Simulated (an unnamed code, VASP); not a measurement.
**Cross-check of Si32TeO63 (Te_O) between VASP and the unnamed code**

One calculation is typed for both programs; each brings its own data sets. How far apart do they land? The cell is taken from a series of runs on this material, whose earlier steps may have relaxed, scaled, displaced or heated it; both programs get it as it stands.

Calculated with the unnamed code; plane waves, with VASP 6.6.1 beside it; r2SCAN.

## 1. The structure

The cell holds 96 atoms: 32 Si, 63 O and 1 Te. Its edges and angles: a = 9.926 Å, b = 9.926 Å, c = 11.836 Å, α = 53.4°, β = 53.4°, γ = 73.2°. It derives from SiO2 (SiO2 (P4_2/mnm)). Nearest the centre at fractional (0.528, 0.722, 0.375): Te96 at 0.49 Å, Si29 at 2.01 Å, Si26 at 2.01 Å, Si12 at 2.22 Å, O86 at 2.43 Å, O88 at 2.62 Å, O82 at 2.62 Å, O67 at 2.69 Å.

## 2. VASP: single point, r2SCAN

With cell and atoms fixed, the geometry can't cause a difference; cores, projectors, grids and the points listed under the comparison can.

Lines of VASP's logs that name or quote its potential files are left out.

File INCAR:

```
SYSTEM = Si32TeO63
PREC = Accurate
ENCUT = 580
EDIFF = 1E-06
NELM = 120
ISMEAR = -1
SIGMA = 0.01
LREAL = Auto
ALGO = Normal
METAGGA = R2SCAN
LASPH = .TRUE.
NBANDS = 328
LORBIT = 11
LWAVE = .FALSE.
LCHARG = .FALSE.
ISIF = 2
ISYM = 0
GGA_COMPAT = .FALSE.
EFERMI = MIDGAP
LMIXTAU = .TRUE.
KPAR = 4
```

File POSCAR:

```
Si32TeO63
1.0
    0.0000000000      8.3695907132      5.3368094992
    8.3695907132      0.0000000000      5.3368094992
    8.3695907132      8.3695907132      0.0000000000
Si O Te
32 63 1
Direct
    0.0020927624      0.0052284337      0.9956309146
    0.2470368940      0.2611767954      0.2462832768
[... 1 atom line left out ...]
    0.3783233762      0.3723555208      0.3727163386
[... 1 atom line left out ...]
    0.2448365456      0.2479672010      0.7529035961
[... 1 atom line left out ...]
    0.3747723174      0.3717688686      0.8797554347
[... 1 atom line left out ...]
    0.2481945049      0.7509881509      0.2505765864
[... 1 atom line left out ...]
    0.3413611223      0.9087698882      0.3932985170
[... 1 atom line left out ...]
    0.2501000779      0.7487272282      0.7523231431
    0.1190030192      0.6257492462      0.6261254164
[... 1 atom line left out ...]
    0.4990880913      0.0018032744      0.9997033646
[... 1 atom line left out ...]
    0.6243302474      0.1310741464      0.1208858307
    0.8780542698      0.3720264297      0.3751451990
    0.5013266314      0.0000235121      0.5010541985
[... 4 atom lines left out ...]
    0.7812009696      0.7451782486      0.2510950698
    0.6317816717      0.6183737465      0.1221165211
    0.8782926021      0.8753271246      0.3762339244
    0.5048529288      0.4689134675      0.5272761570
[... 1 atom line left out ...]
    0.6277304422      0.6222917135      0.6287408294
    0.8777474150      0.8717734174      0.8732343183
[... 6 atom lines left out ...]
    0.2075305584      0.0425607065      0.3767601478
[... 6 atom lines left out ...]
    0.2734105790      0.4617903085      0.6346704982
[... 1 atom line left out ...]
    0.4700022881      0.2638361034      0.6349681902
[... 1 atom line left out ...]
    0.2205020057      0.7583072690      0.4116481777
[... 3 atom lines left out ...]
    0.2770013398      0.9730767057      0.1248865688
    0.2242750074      0.5287052297      0.3755531904
    0.4702524155      0.7797614698      0.1171629976
[... 3 atom lines left out ...]
    0.2309276585      0.7572372463      0.6060429816
[... 1 atom line left out ...]
    0.2786856659      0.9713526292      0.6247064378
    0.2248843188      0.5266908858      0.8732856439
    0.4732060776      0.7768123550      0.6207917869
    0.4915294773      0.0298422138      0.1405487600
[... 1 atom line left out ...]
    0.4930311640      0.0188448178      0.3444200524
[... 2 atom lines left out ...]
    0.7827667068      0.4673946611      0.1211484134
    0.7233620552      0.0252685718      0.3748392073
[... 6 atom lines left out ...]
    0.7795227734      0.4705166531      0.6246961648
    0.7214000137      0.0257281581      0.8784793995
[... 2 atom lines left out ...]
    0.7585078776      0.7469756354      0.4058232886
    0.5120223498      0.4773843111      0.3431921327
    0.7726088722      0.7381781212      0.0823077520
    0.7882967085      0.9766580278      0.1198508125
    0.7337014173      0.5164402345      0.3819431356
    0.9862253197      0.7800481848      0.1187623538
    0.5031442034      0.4915954366      0.6611900723
[... 1 atom line left out ...]
    0.5003175643      0.5002033617      0.8484953609
    0.7497413409      0.7497569065      0.5989936851
[... 4 atom lines left out ...]
    0.5153686740      0.7347846729      0.3357386281
```

File KPOINTS:

```
Points of the shifted mesh
8
Reciprocal
 0.2500000000  0.2500000000  0.2500000000 1
 0.2500000000  0.2500000000  0.7500000000 1
 0.2500000000  0.7500000000  0.2500000000 1
 0.2500000000  0.7500000000  0.7500000000 1
 0.7500000000  0.2500000000  0.2500000000 1
 0.7500000000  0.2500000000  0.7500000000 1
 0.7500000000  0.7500000000  0.2500000000 1
 0.7500000000  0.7500000000  0.7500000000 1
```

PAW data sets: Si, O and Te (PBE family, release 64).

The run is started by

```bash
> mpirun -np 8 vasp_std
```

Numbers of over 12 decimals in the logs are rounded to 6 here.

What it wrote:

```text
[banner, memory and clock lines left out]
running    8 mpi-ranks, on    1 nodes
[...]
|                                                                             |
|           W    W    AA    RRRRR   N    N  II  N    N   GGGG   !!!           |
|           W    W   A  A   R    R  NN   N  II  NN   N  G    G  !!!           |
|           W    W  A    A  R    R  N N  N  II  N N  N  G       !!!           |
|           W WW W  AAAAAA  RRRRR   N  N N  II  N  N N  G  GGG   !            |
|           WW  WW  A    A  R   R   N   NN  II  N   NN  G    G                |
|           W    W  A    A  R    R  N    N  II  N    N   GGGG   !!!           |
|                                                                             |
|     For optimal performance we recommend to set                             |
|       NCORE = 2 up to number-of-cores-per-socket                            |
|     NCORE specifies how many cores store one orbital (NPAR=cpu/NCORE).      |
|     This setting can greatly improve the performance of VASP for DFT.       |
[...]
|               ----> ADVICE to this user running VASP <----                  |
|                                                                             |
|     You enforced a specific xc type in the INCAR file but a different       |
|     [... a line on the potential file left out ...]
|     I HOPE YOU KNOW WHAT YOU ARE DOING!                                     |
|                                                                             |

 LDA part: xc-table for (None), standard interpolation
 POSCAR, INCAR and KPOINTS ok, starting setup
[...]
entering main loop
       N       E                     dE             d eps       ncg     rms          rms(c)
DAV:   1     0.282792370611E+04    0.28279E+04   -0.31373E+05  5248   0.172E+03
DAV:   2    -0.963623044620E+03   -0.37915E+04   -0.36939E+04  6152   0.371E+02
DAV:   3    -0.116345715838E+04   -0.19983E+03   -0.19846E+03  6368   0.852E+01
DAV:   4    -0.116598271380E+04   -0.25256E+01   -0.25147E+01  6208   0.104E+01
[...]
DAV:  18    -0.941854589274E+03   -0.67972E-04   -0.81898E-05  5552   0.297E-02    0.750E-03
DAV:  19    -0.941854627633E+03   -0.38359E-04   -0.90272E-06  5760   0.948E-03    0.412E-03
DAV:  20    -0.941854627074E+03    0.55971E-06   -0.47743E-07  3584   0.164E-03
   1 F= -.94185463E+03 E0= -.94185463E+03  d E =0.000000E+00
```

Parts of OUTCAR (step 2):

```text
  FREE ENERGIE OF THE ION-ELECTRON SYSTEM (eV)
  ---------------------------------------------------
  free  energy   TOTEN  =      -941.8546270735 eV

  energy  without entropy=     -941.8546270735  energy(sigma->0) =     -941.85462707

[... 2 further parts left out ...]
[key lines of the parts left out:]
E-fermi :  12.9407
```

The run ends at a pressure of 12.32 GPa, with forces up to 0.15 eV/Å.

## 3. The unnamed code: single point, r2SCAN

The unnamed code runs on its PAW soft_1 files.

The same cell, functional, mesh and smearing now go to the unnamed code.

File input.yaml:

```yaml
crystal:
  checkpoint: "../q0.relax.run"
  host: checkpoint
basis:
  ecutwfc: 500
  xc_grid: 2
hamiltonian:
  xc: r2scan
  pseudopotentials: { kind: paw, paw: { folder: soft_1 } }
kpoints:
  mp_grid: { grid: [2, 2, 2], shift: [0.5, 0.5, 0.5] }
scf:
  occupations: { method: fermi_dirac, width: 0.01 }
  max_iter: 60
output:
  forces: true
  eigenvalues: true
  charged_corrections:
    epsilon: [3.41, 3.41, 3.58]
    static_epsilon: [11.6, 11.6, 9.01]
    defect_position: [0.528052, 0.721948, 0.375]
  eigenstates: { localisation: true }
  populations: true
  band_densities: [{ bands: [v1, v1] }, { bands: [c1, c1] }]
  write_density: true
  write_potential: true
  volumetric_format: npy
checkpoint:
  read: "../q0.relax.run"
  write: "../q0.point.run"
  compress: false
  write_wavefunctions: false
  write_every: 100000
```

The run is started by

```bash
> dft run input.yaml --threads 8 --pin off --max-ram 22609MiB --backend cpu --events-out ev --progress --plain --runs-dir out
```

What it wrote:

```text
crystal.checkpoint: the structure is that of <dir>, a `relax` run, at its step 9: its result, under r2scan at a charge of 0 e; 96 atoms read, 0 with a starting moment; crystal.structure_sha256 for this input is
Engine: dft, aarch64-unknown-linux-gnu
Pseudopotentials: kind: paw
Pseudopotential: Si, paw, valence charge 4, recommended cutoff 500 eV (meta_gga), soft_1/Si.paw
Pseudopotential: O, paw, valence charge 6, recommended cutoff 500 eV (meta_gga), soft_1/O.paw
Pseudopotential: Te, paw, valence charge 16, recommended cutoff 500 eV (meta_gga), soft_1/Te.paw
Functional definition: r2SCAN
  parameter k0 = 0.174
  parameter k1 = 0.065
  parameter a1 = 4.9479
  exchange = r2scan_x(k0 = k0, k1 = k1, a1 = a1)
  correlation = r2scan_c
Crystal: 96 atoms, lattice volume = 747.688 Å³
Basis set: ecut = 500 eV, 18959 PW (Γ), exchange–correlation on 150×150×180 points (8 copies of the dense FFT grid, shifted against one another)
Bands: 357, of which v1, the nominal top of the filled ones, is band 261 counted from 1 (260 counted from 0)
Symmetry: 1 space group operations
Space group: P1 (ITA 1), of the structure as read, at distance tolerance 9.1e-5 Å
k-points: 4 of 8 (time reversal used)
Non-local potential: Si, projectors of the file, l = 0: 2, l = 1: 2, l = 2: 1
Non-local potential: O, projectors of the file, l = 0: 2, l = 1: 2, l = 2: 1
Non-local potential: Te, projectors of the file, l = 0: 2, l = 1: 2, l = 2: 2, l = 3: 1
PAW form: soft (Blöchl's): semilocal exchange-correlation on the pseudo side does not see the compensation charge
PAW frozen core: Si, regenerated for the run's functional (the file was generated under x = pbe(κ = 0.804, μ = 0.219515), c = pbe(β = 0.066725))
PAW frozen core: O, regenerated for the run's functional (the file was generated under x = pbe(κ = 0.804, μ = 0.219515), c = pbe(β = 0.066725))
PAW frozen core: Te, regenerated for the run's functional (the file was generated under x = pbe(κ = 0.804, μ = 0.219515), c = pbe(β = 0.066725))
PAW one-centre angular grid: Si, 302 points (default); XC on 160 Gauss nodes
PAW one-centre angular grid: O, 302 points (default); XC on 160 Gauss nodes
PAW one-centre angular grid: Te, 590 points (default); XC on 160 Gauss nodes
Initial density: read from a saved state, or passed on in memory by an earlier SCF of this step, an earlier step, the calling program or the single point that the run made first
Initial wavefunctions: pseudopotential atomic-orbital guess — the wavefunctions supplied were not used: k-point sampling differs
Functional: x = r2scan, c = r2scan; τ floored in thin density (d = 2e-4 eV/Å³)
iter 1 solved again at ethr=1.34e-7 eV; its pass at ethr=3.10e-3 eV (dr2=7.01e-4 eV) is discarded
SCF iter   1: F=—  HF=-63360.165842 eV  |F-HF|=—  |Δ(HF+E_count)|=         —  Δρ=5.04e-4  dr2=1.17e-3  dr2_τ=9.40e-5  ethr=1.34e-7  ⟨swp⟩=14.0  Hψ=13235  notcnv=0  defer=14
preconditioner: auto → Resta (q_TF=auto, 2.570 Å⁻¹)  ε∞=3.4  [insulator: Δε(μ)=4.217 eV  Ē_g=19.969 eV  σ=0.010 eV  W_gap=1.00  n_scr=200 (ndim 8)  ℏωp=30.7 eV  f_vac=0.000  D(μ)=0.00/eV (n_scr^D=0)  ε∞_Penn≈3.4]
SCF iter   2: F=—  HF=-63360.165598 eV  |F-HF|=—  |Δ(HF+E_count)|=   2.44e-4  Δρ=1.98e-4  dr2=1.22e-4  dr2_τ=1.99e-5  ethr=1.34e-7  ⟨swp⟩=2.0  Hψ=2408  notcnv=0  defer=11
SCF iter   3: F=—  HF=-63360.165613 eV  |F-HF|=—  |Δ(HF+E_count)|=   1.52e-5  Δρ=7.83e-5  dr2=1.87e-5  dr2_τ=1.59e-6  ethr=2.35e-8  ⟨swp⟩=3.0  Hψ=2202  notcnv=0  defer=11
SCF iter   4: F=—  HF=-63360.166304 eV  |F-HF|=—  |Δ(HF+E_count)|=   6.91e-4  Δρ=1.13e-5  dr2=5.93e-7  dr2_τ=7.84e-8  ethr=3.59e-9  ⟨swp⟩=2.0  Hψ=1936  notcnv=0  defer=11
SCF iter   5: F=-63360.166304 eV  HF=-63360.166304 eV  |F-HF|=2.70e-8  |Δ(HF+E_count)|=   1.75e-7  Δρ=4.36e-6  dr2=8.95e-8  dr2_τ=1.33e-8  ethr=1.92e-11  ⟨swp⟩=20.5  Hψ=12795  notcnv=0
SCF 1 converged in 5 iterations: F = -63360.166304 eV  dr2 = 8.95e-8
  greatest PAW one-centre occupation: 0.998 electrons in one spin orbital (limit 2), on the Te atom at site 80 (counted from 0), in its partial waves of l = 2
SCF converged after 5 iterations
Free energy (F): -63360.166304 eV
Harris-Foulkes:  -63360.166304 eV  (|F-HF|=2.70e-8)
Internal energy: -63360.166304 eV  (E = F + TS)
E sigma→0 (E₀):  -63360.166304 eV
Fermi energy:    15.307364 eV
--- Per-component energies (eV) ---
  E_band       = 658.131118
  E_kinetic    = 12758.275660
  E_local      = -20167.466597  (includes V_loc(G=0)·N_el)
  E_nonlocal   = 3962.881538
  E_hartree    = 7697.941774
  E_xc         = -6413.808672
  E_vxc        = -8388.497881  (∫ρ·V_xc dr)
  E_paw        = -31740.182117  (= ΣΔE_a)
  E_vpaw       = -3400.367024  (= ΣTr[D̂ρ^β])
  E_aug_tail   = 0.019184  (compensation charges beyond the density's cutoff)
  E_vtau       = 497.409857  (kinetic-family band-sum trace: ∫τ·v_τ [+ j·A + Jᵃ·Aᵃ] dr)
  E_ewald      = -29453.653796
  E_core_change = -4.173276  (= ΣΔE_core)
  E_smearing   = -0.000000  (= −TS)
[...]
k-point 3: bands = [... 257 lower, 10.1554, 11.3561, 11.6764, 13.1421, 17.7660, 18.1003, 18.2511, 18.5219, ... 92 higher]
--- Löwdin populations: 96 sites ---
  site symbol       q [e]
     0     Si      2.3334
     1     Si      2.3257
     2     Si      2.3411
     3     Si      2.3406
     4      O      6.7434
     5      O      6.7341
     6      O      6.7319
     7      O      6.7319
     8      O      6.7305
     9      O      6.7275
    10      O      6.7110
    11      O      6.7423
    12     Si      2.3257
    13     Si      2.3334
    14     Si      2.3454
    15     Si      2.3376
    16      O      6.7340
    17      O      6.7433
    18      O      6.7389
    19      O      6.7389
    20      O      6.7310
    21      O      6.7627
    22      O      6.7328
    23      O      6.7150
[...]
88      O      6.7325
    89      O      6.7350
    90      O      6.7342
    91      O      6.7342
    92      O      6.7367
    93      O      6.7276
    94      O      6.7392
    95      O      6.7423
  spilling = 0.012050 (of n_electrons = 522.000000)
--- Band densities, each state counted as filled ---
  window                                       electrons  max residual (eV)  cut levels
  bands: [v1, v1]                               2.000000             1.2e-9           0
  bands: [c1, c1]                               2.000000             4.8e-4           0
```

The job ended after 80 s (8 threads of Arm Neoverse V2, shared host; peak memory 6.3 GiB).

## 4. Side by side

Known differences besides the potentials themselves: VASP keeps PBE cores, the unnamed code makes them for the functional; the data sets hold 522 valence electrons in the unnamed code (on its PAW soft_1 files) and 512 in VASP; the cutoff is 500 eV in the unnamed code and 580 eV in VASP (PREC = Accurate, projectors in real space). Total energies have different zeros and are not compared.

The two programs side by side:

| quantity | unnamed code | VASP | difference |
| --- | --- | --- | --- |
| gap on the k mesh (eV) | 4.215 | 4.159 | +0.056 |

Forces on 7 of the 96 atoms, those with the largest forces and the largest differences (eV/Å; atoms numbered as in POSCAR):

```
atom         unnamed x, y, z            VASP x, y, z
 O60     0.039, 0.078, 0.004    0.052, 0.102, -0.017
 O61   0.047, -0.082, -0.018   0.067, -0.105, -0.020
 O65  -0.051, -0.029, -0.009  -0.076, -0.027, -0.041
 O83     0.029, 0.029, 0.009     0.083, 0.075, 0.035
 O84    0.042, 0.061, -0.014    0.097, 0.106, -0.040
 O85   0.019, -0.023, -0.002   0.058, -0.065, -0.025
Te96    0.003, -0.027, 0.007   -0.053, -0.134, 0.011
```

The forces differ by 18 meV/Å r.m.s., which is 54.6 % of the r.m.s. force of 0.033 eV/Å (both taken over all components). A gap on the mesh is an upper bound, since the band edges may lie between its points.

## 5. Results

```yaml
r_m_s_force_difference_single_point_r2scan: 18 meV/Å
difference_in_gap_on_the_k_mesh_single_point_r2scan: 0.056 eV
```

**Reading.** The r.m.s. force difference is 18 meV/Å (single point, r2SCAN), beyond the 12 meV/Å picked in this series as the mark of a large difference. The data sets hold unlike numbers of valence electrons (522 in the unnamed code and 512 in VASP), so part of the differences may come from the potentials. What causes the difference of the single point, r2SCAN pair stays open here. How closely two codes agree says nothing of how well the functional describes the real material.

[Lines on the potential files, build, host, timing and source positions are cut from VASP's logs without a mark.]

[Logs are printed without paths, hosts, clocks, repeated set-up lines and the standing remarks that a program may print on its own settings, such as how far it seeks lower states.]

[Hosts, paths, dates, database ids (printed as entryN), source tags and the programs' standing remarks are cut or masked in the printed files.]

[VASP runs that did not converge can be left out without a line of their own.]
